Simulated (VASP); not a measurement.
All values below come from LDA (Ceperley-Alder, Perdew-Zunger), VASP's LDA PAW potentials (set 64) (plane waves; VASP).

The input files of a VASP run:

**INCAR**
```
NELM = 100   # most electronic steps
SYSTEM = ZnTe
LWAVE = F
LEPSILON = T
LCHARG = F
ENCUT = 210   # plane-wave cut-off (eV)
NSW = 1   # most ionic steps
SIGMA = 0.02   # width (eV)
EDIFF = 1E-8
PREC = Accurate
LREAL = F
LMAXMIX = 4   # l cut-off of mixed one-centre charges
ALGO = Normal
LASPH = T
IBRION = 8
ISMEAR = 0   # Gaussian
ISIF = 2   # forces and stress, cell fixed
```

### POSCAR
```
ZnTe
1
    0.0000000000     3.0424760000     3.0424760000
    3.0424760000     0.0000000000     3.0424760000
    3.0424760000     3.0424760000     0.0000000000
Zn Te
1 1
Direct
  0.5000000000   0.5000000000   0.5000000000
  0.2500000000   0.2500000000   0.2500000000
```

**KPOINTS**
```
Automatic mesh
0
G
6 6 6
0 0 0
```

POTCAR, in this order: Zn Te (LDA.64 set). Program: vasp_std.

At this low cut-off the stress carries a large Pulay error, which makes up most of the pressure, so that it doesn't show a truly stretched cell. The error also pulls relaxed volumes low.  Unless said otherwise, spin-orbit coupling is left out, though it shifts the bands of the heavy elements here.

Task: Estimate the energy per atom (σ→0), pressure, band gap (on the k-mesh).

Result: 
* **energy per atom (σ→0)**: -3.118 eV/atom
* **band gap (on the k-mesh)**: 1.10 eV
* **pressure**: -18.12 GPa

**OSZICAR**
```
...
RMM:   5    -0.476987981013E-01    0.85606E-05   -0.88087E-07  2053   0.428E-03    0.236E-03
RMM:   6    -0.476935817411E-01    0.52164E-05    0.51987E-08  2051   0.160E-03    0.453E-04
RMM:   7    -0.476922994138E-01    0.12823E-05    0.12660E-07  2125   0.261E-04    0.161E-04
RMM:   8    -0.476927777743E-01   -0.47836E-06    0.13173E-08  2032   0.156E-04    0.291E-05
RMM:   9    -0.476926392132E-01    0.13856E-06    0.92994E-09  2144   0.375E-05    0.139E-05
RMM:  10    -0.476926517243E-01   -0.12511E-07   -0.20660E-09  1838   0.101E-05    0.176E-06
RMM:  11    -0.476926564681E-01   -0.47438E-08   -0.19519E-09  1439   0.284E-06    0.115E-06
 Linear response finished
```

The structure comes from a computed database's ZnTe entry; how it stands against other phases isn't given here. The cell was not relaxed at this level. The run is one of a series of settings (EDIFF = 1E-8, ENCUT = 210, IBRION = 8, LEPSILON = .TRUE., NSW = 1 against the base run), some of them coarse on purpose.
